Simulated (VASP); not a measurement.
# ScCd (F-43m) in VASP: a series of runs, part 2 of 2

VASP 6.6.1.

**5. Single point, r2SCAN**

This run uses another cell than the first one, of 33.59 Å³/atom.

The input, POSCAR:

```
ScCd
1.0
    0.0000000000      3.2264313180      3.2264313180
    3.2264313180      0.0000000000      3.2264313180
    3.2264313180      3.2264313180      0.0000000000
Sc Cd
1 1
Direct
    0.0000000000      0.0000000000      0.0000000000
    0.2500000000      0.2500000000      0.2500000000
```

The input, INCAR.step1:

```
SYSTEM = ScCd
ALGO = Normal ; EDIFF = 1E-5
ENCUT = 550 ; GGA = PE
GGA_COMPAT = .FALSE. ; ISMEAR = -1
LASPH = .TRUE. ; LCHARG = .FALSE.
LREAL = .FALSE. ; LWAVE = .TRUE.
NBANDS = 18 ; NELM = 120
PREC = Accurate ; SIGMA = 0.05
```

The input, INCAR.step2:

```
SYSTEM = ScCd
ALGO = Normal ; EDIFF = 1E-6
ENCUT = 550 ; GGA_COMPAT = .FALSE.
ISIF = 2 ; ISMEAR = -1
ISTART = 1 ; LASPH = .TRUE.
LCHARG = .FALSE. ; LMIXTAU = .TRUE.
LREAL = .FALSE. ; LWAVE = .FALSE.
METAGGA = R2SCAN ; NBANDS = 18
NELM = 120 ; PREC = Accurate
SIGMA = 0.05
```

The input, KPOINTS:

```
k-points
0
G
  7 7 7
  0 0 0
```

Potentials or basis: VASP PAW PBE potentials, release 64 (Sc_sv, Cd).

The run is started by

```bash
> cat potpaw_PBE.64/Sc_sv/POTCAR potpaw_PBE.64/Cd/POTCAR > POTCAR
> cp INCAR.step1 INCAR
> mpirun -np 1 vasp_std > vasp.out
> cp INCAR.step2 INCAR
> mpirun -np 1 vasp_std > vasp.out
```

OUTCAR:

```text
SYSTEM = ScCd
   EDIFF = 1E-6
   ENCUT = 550
   ISIF = 2
   ISMEAR = -1
   ISTART = 1
   LASPH = .TRUE.
   LREAL = .FALSE.
   METAGGA = R2SCAN
   NELM = 120
   PREC = Accurate

 ion  position               nearest neighbor table
   1  0.000  0.000  0.000-   2 2.79   2 2.79   2 2.79   2 2.79
   2  0.250  0.250  0.250-   1 2.79   1 2.79   1 2.79   1 2.79

  LATTYP: Found a face centered cubic cell.
 ALAT       =     6.4528626360

  Lattice vectors:

 A1 = (   0.0000000000,   3.2264313180,   3.2264313180)
 A2 = (   3.2264313180,   0.0000000000,   3.2264313180)
 A3 = (   3.2264313180,   3.2264313180,   0.0000000000)

Analysis of symmetry for initial positions (statically):
=====================================================================
 Subroutine PRICEL returns:
 Original cell was already a primitive cell.

 Routine SETGRP: Setting up the symmetry group for a
 face centered cubic supercell.

 Subroutine GETGRP returns: Found 24 space group operations
 (whereof 24 operations were pure point group operations)
 out of a pool of 48 trial point group operations.

The static configuration has the point symmetry T_d .

Analysis of symmetry for dynamics (positions and initial velocities):
[... 154 lines left out ...]

 val. band max:        1.3481361517   @ k =   0.0000   0.0000   0.0000
 cond. band min:       1.4010033646   @ k =  -0.4286   0.4286   0.1429
 fundamental gap:      0.0528672129
 Fermi energy:         1.3508282905

 k-point     1 :       0.0000    0.0000    0.0000
  band No.  band energies     occupation
      1     -51.4538      2.00000
      2     -29.1070      2.00000
      3     -29.1070      2.00000
      4     -29.1070      2.00000
      5      -8.1759      2.00000
      6      -8.1759      2.00000
[... 397 lines left out ...]
      5      -8.2066      2.00000
      6      -8.1798      2.00000
[... 10 lines left out ...]
     17       3.5226      0.00000
     18       4.4133      0.00000

------------------------ aborting loop because EDIFF is reached ----------------------------------------

  FORCE on cell =-STRESS in cart. coord.  units (eV):
  Direction    XX          YY          ZZ          XY          YZ          ZX
  --------------------------------------------------------------------------------------
  -------------------------------------------------------------------------------------
  Total        0.0710852      0.0710852      0.0710852      0.0000000      0.0000000      0.0000000
  in kB        1.6954793      1.6954793      1.6954793      0.0000000      0.0000000      0.0000000
  external PRESSURE =       1.6954793 kB  Pullay stress =       0.0000000 kB

 VOLUME and BASIS-vectors are now :
 -----------------------------------------------------------------------------
  energy-cutoff  :      550.00
  volume of cell :       67.17
      direct lattice vectors                 reciprocal lattice vectors
     0.000000000  3.226431318  3.226431318    -0.154969981  0.154969981  0.154969981
     3.226431318  0.000000000  3.226431318     0.154969981 -0.154969981  0.154969981
     3.226431318  3.226431318  0.000000000     0.154969981  0.154969981 -0.154969981

 POSITION                                       TOTAL-FORCE (eV/Angst)
 -----------------------------------------------------------------------------------
      0.00000      0.00000      0.00000         0.000000      0.000000      0.000000
      1.61322      1.61322      1.61322        -0.000000     -0.000000     -0.000000
 -----------------------------------------------------------------------------------
    total drift:                               -0.000000     -0.000000     -0.000000

  FREE ENERGIE OF THE ION-ELECTRON SYSTEM (eV)
  ---------------------------------------------------
  free  energy   TOTEN  =       -29.7372761192 eV

  energy  without entropy=      -29.7045443515  energy(sigma->0) =      -29.72091024
```

OSZICAR.step1:

```text
N       E                     dE             d eps       ncg     rms          rms(c)
DAV:   1     0.212465362620E+03    0.21247E+03   -0.10813E+04   720   0.126E+03
DAV:   2     0.457127164281E+01   -0.20789E+03   -0.20284E+03   800   0.382E+02
DAV:   3    -0.617224534998E+01   -0.10744E+02   -0.10575E+02   880   0.998E+01
DAV:   4    -0.644021049489E+01   -0.26797E+00   -0.26586E+00   988   0.161E+01
DAV:   5    -0.644426875235E+01   -0.40583E-02   -0.40580E-02   960   0.194E+00    0.528E+00
DAV:   6    -0.540832833186E+01    0.10359E+01   -0.29987E+00   944   0.161E+01    0.125E+00
DAV:   7    -0.538358638191E+01    0.24742E-01   -0.10906E-01   790   0.268E+00    0.897E-01
DAV:   8    -0.537933821538E+01    0.42482E-02   -0.86383E-03   854   0.707E-01    0.411E-01
DAV:   9    -0.537938250708E+01   -0.44292E-04   -0.23430E-03   812   0.523E-01    0.542E-02
DAV:  10    -0.537945216006E+01   -0.69653E-04   -0.30369E-04   934   0.172E-01    0.231E-02
DAV:  11    -0.537944206183E+01    0.10098E-04   -0.12792E-04   940   0.992E-02    0.912E-03
DAV:  12    -0.537944013978E+01    0.19221E-05   -0.17713E-05   702   0.398E-02
   1 F= -.53794401E+01 E0= -.53625060E+01  d E =-.338682E-01
```

Run time: 78 s. Hardware: 1 thread of Intel Xeon 6975P-C (Granite Rapids), shared host; peak memory 0.22 GiB.

What came out:

| Quantity | Value |
| --- | --- |
| Free energy | -29.7373 eV |
| Pressure | 0.2 GPa |
| Band gap on the k mesh | zero (an odd number of electrons rules out a gap without spin polarisation) |

Caveat: the PAW data sets were made with another functional, which shifts forces and pressure a little.

**6. Relaxation of cell and atoms, r2SCAN**

This run uses another cell than the first one, of 28.79 Å³/atom.

The input, POSCAR:

```
ScCd
1.0
    0.0000000000      3.0650000000      3.0650000000
    3.0650000000      0.0000000000      3.0650000000
    3.0650000000      3.0650000000      0.0000000000
Sc Cd
1 1
Direct
    0.0000000000      0.0000000000      0.0000000000
    0.2500000000      0.2500000000      0.2500000000
```

The input, INCAR.step1:

```
PREC = Accurate
ENCUT = 550
ISMEAR = -1
SIGMA = 0.05
LREAL = F
LASPH = T
NELM = 120
GGA = PE
ALGO = Normal
EDIFF = 1E-5
LWAVE = T
LCHARG = F
GGA_COMPAT = F
IBRION = 2
ISIF = 3
EDIFFG = -0.005
NELMIN = 4
NSW = 100
```

The input, INCAR.step2:

```
PREC = Accurate
ENCUT = 550
EDIFF = 1E-7
ISMEAR = -1
SIGMA = 0.05
LREAL = F
LASPH = T
NELM = 120
ALGO = Normal
ISIF = 3
LWAVE = F
LCHARG = F
METAGGA = R2SCAN
LMIXTAU = T
IBRION = 2
NSW = 60
EDIFFG = -0.01
ISTART = 1
GGA_COMPAT = F
NELMIN = 4
```

The input, KPOINTS:

```
Automatic mesh
0
Gamma
  7 7 7
```

Potentials or basis: VASP PAW PBE potentials, release 64 (Sc_sv, Cd).

The run is started by

```bash
> cat potpaw_PBE.64/Sc_sv/POTCAR potpaw_PBE.64/Cd/POTCAR > POTCAR
> cp INCAR.step1 INCAR
> mpirun -np 1 vasp_std > vasp.out
> cp INCAR.step2 INCAR
> mpirun -np 1 vasp_std > vasp.out
```

Wall time 4.6 min (1 thread of Intel Xeon 6975P-C (Granite Rapids), shared host); peak memory 0.24 GiB.

Results (log left out):

| Property | Result |
| --- | --- |
| Free energy | -29.7354 eV |
| Relaxed volume | 33.75 Å³/atom |
| Relaxed cell | a = 4.570 Å, b = 4.570 Å, c = 4.570 Å, α = 60.00°, β = 60.00°, γ = 60.00° |
| Space group after relaxing (to 0.1 Å) | F-43m (No. 216) |
| Energy gained by relaxing | 91.8 meV/atom |
| Ionic steps | 3 |
| Pressure after relaxing | 0.0 GPa |
| Band gap on the k mesh | zero (an odd number of electrons rules out a gap without spin polarisation) |

The path:
```tsv
step	energy change (eV)	largest force (eV/Å)	pressure (GPa)	volume (Å³)
1	0.0000	0.0000	6.81	57.59
2	-0.1826	0.0000	-0.36	68.40
3	-0.1836	0.0000	0.05	67.50
```

Final structure:
```xyz
2
Lattice="0.0000 3.2317 3.2317 3.2317 0.0000 3.2317 3.2317 3.2317 0.0000" Properties=species:S:1:pos:R:3 pbc="T T T"
Sc    0.0000    0.0000    0.0000
Cd    1.6159    1.6159    1.6159
```

Levels at points of the mesh, in eV from the Fermi level:
| k point | band 8 | band 9 | band 10 | band 11 | band 12 | band 13 | band 14 | band 15 |
| --- | --- | --- | --- | --- | --- | --- | --- | --- |
| (0.00, 0.00, 0.00) | -9.45 | -9.45 | -6.12 | 0.00 | 0.00 | 0.00 | 1.38 | 1.38 |

Caveat: the volume moved by over 15 % at a fixed basis, so the end points are rough; the PAW data sets were made with another functional, which shifts forces and pressure a little.

**7. The runs side by side**

```tsv
task	cell	gap on the mesh (eV)	pressure (GPa)
single point	a = 3.981 Å, angles 60.0°, 2 atoms	none	31.0
single point	a = 4.092 Å, angles 60.0°, 2 atoms	none	20.7
single point	a = 4.254 Å, angles 60.0°, 2 atoms	none	10.4
single point	a = 4.563 Å, angles 60.0°, 2 atoms	none	0.2
relaxation of cell and atoms	relaxed from a = 4.335 Å, angles 60.0°, 2 atoms	none	0.0
```

Alike in all rows: level r2SCAN; potentials or basis VASP PAW PBE potentials, release 64 (Sc_sv, Cd); no spin polarisation; k mesh 7 × 7 × 7; cutoff (eV) 550; smearing fermi-dirac 0.05 eV.

Caveats: the PAW data sets were made with another functional, which shifts forces and pressure a little; the cell stands under pressure (at least some runs); the volume moved by over 15 % at a fixed basis, so the end points are rough (at least some runs).

Total energies depend on the potentials used, so only differences within one code and one set of settings carry meaning.

The gap in the log of VASP goes by the Fermi energy; the results here count the filled bands.